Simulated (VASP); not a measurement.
Computed with exact exchange on PBE orbitals, VASP's PBE PAW potentials (set 64) (plane waves; VASP).

A VASP calculation is set up with these files.

### INCAR
```
! general
SYSTEM   = BN
PREC     = Normal
ENCUT    = 500
LREAL    = .FALSE.
LASPH    = .TRUE.
ISYM     = 3

! electronic loop
EDIFF    = 1E-8
NELM     = 1
ALGO     = Eigenval

! smearing
ISMEAR   = 0
SIGMA    = 0.01

! functional
GGA      = PE
AGGAC    = 0.0
ALDAC    = 0.0
LHFCALC  = .TRUE.
AEXX     = 1.0
PRECFOCK = Normal

! output
LWAVE    = .FALSE.
LCHARG   = .FALSE.
```

### POSCAR
```
BN
2.4861220
  0.0000000000   0.7071068918   0.7071068918
  0.7071068918   0.0000000000   0.7071068918
  0.7071068918   0.7071068918   0.0000000000
B N
1 1
Cart
  0.0000000000   0.0000000000   0.0000000000
  0.3535534459   0.3535534459   0.3535534459
```

KPOINTS:
```
K-points
0
G
 4 4 4
0 0 0
```

POTCAR, in this order: B_GW N_GW_new (PBE.64 set). Program: vasp_std. Read from the step before: WAVECAR.

The resulting files:

### OSZICAR
```
       N       E                     dE             d eps       ncg     rms          rms(c)
EIG:   1    -0.295636124404E+02   -0.29564E+02    0.00000E+00     0   0.000E+00
   1 F= -.29563612E+02 E0= -.29563612E+02  d E =-.292761E-35
```

### OUTCAR
```
------------------------ aborting loop because EDIFF is reached ----------------------------------------
  volume of cell :       10.87
      direct lattice vectors                 reciprocal lattice vectors
     0.000000000  1.757954000  1.757954000    -0.284421549  0.284421549  0.284421549
     1.757954000  0.000000000  1.757954000     0.284421549 -0.284421549  0.284421549
     1.757954000  1.757954000  0.000000000     0.284421549  0.284421549 -0.284421549
  FREE ENERGIE OF THE ION-ELECTRON SYSTEM (eV)
  ---------------------------------------------------
  free  energy   TOTEN  =       -29.5636124404 eV

  energy  without entropy=      -29.5636124404  energy(sigma->0) =      -29.56361244

  exchange ACFDT corr.  =         0.00000000  see jH, gK, PRB 81, 115126
```
(Selected blocks of OUTCAR.)

OUTCAR:
```
 val. band max:        6.0068413585   @ k =   0.0000   0.0000   0.0000

 cond. band min:      19.9004023408   @ k =   0.5000   0.5000   0.0000


 Fermi energy:         9.9960518611

 k-point     1 :       0.0000    0.0000    0.0000
  band No.  band energies     occupation
      1     -22.5487      2.00000
      2       6.0066      2.00000
      3       6.0068      2.00000
      4       6.0068      2.00000
      5      26.0468      0.00000
      6      26.0468      0.00000
      7      26.0468      0.00000
      8      29.0752      0.00000

 k-point     2 :       0.2500    0.0000    0.0000
  band No.  band energies     occupation
      1     -20.4994      2.00000
      2      -1.5554      2.00000
      3       4.4758      2.00000
      4       4.4760      2.00000
      5      27.3709      0.00000
      6      28.0771      0.00000
      7      28.0772      0.00000
      8      32.9731      0.00000

 k-point     3 :       0.5000    0.0000    0.0000
  band No.  band energies     occupation
      1     -16.7015      2.00000
      2      -9.0464      2.00000
      3       3.2811      2.00000
      4       3.2813      2.00000
      5      28.2846      0.00000
      6      28.2846      0.00000
      7      28.1313      0.00000
      8      34.5774      0.00000

 k-point     4 :       0.2500    0.2500    0.0000
  band No.  band energies     occupation
      1     -19.8233      2.00000
      2       0.5095      2.00000
      3       1.8477      2.00000
      4       1.8478      2.00000
      5      23.2278      0.00000
      6      29.1910      0.00000
      7      32.5290      0.00000
      8      32.5291      0.00000

 k-point     5 :       0.5000    0.2500    0.0000
  band No.  band energies     occupation
      1     -16.0664      2.00000
      2      -6.2687      2.00000
      3      -1.1528      2.00000
      4       0.8888      2.00000
      5      23.9207      0.00000
      6      31.1128      0.00000
      7      33.8283      0.00000
...
```

The total energy here is the Hartree–Fock expression evaluated on fixed PBE orbitals; it contains no correlation energy.

The compound is BN in the zinc blende structure. This cell is one point of a volume scan, at 0.92 of the reference volume. The k-mesh is coarse (spacing up to 0.77 per Å, 2π included), so the numbers may not be converged in it.
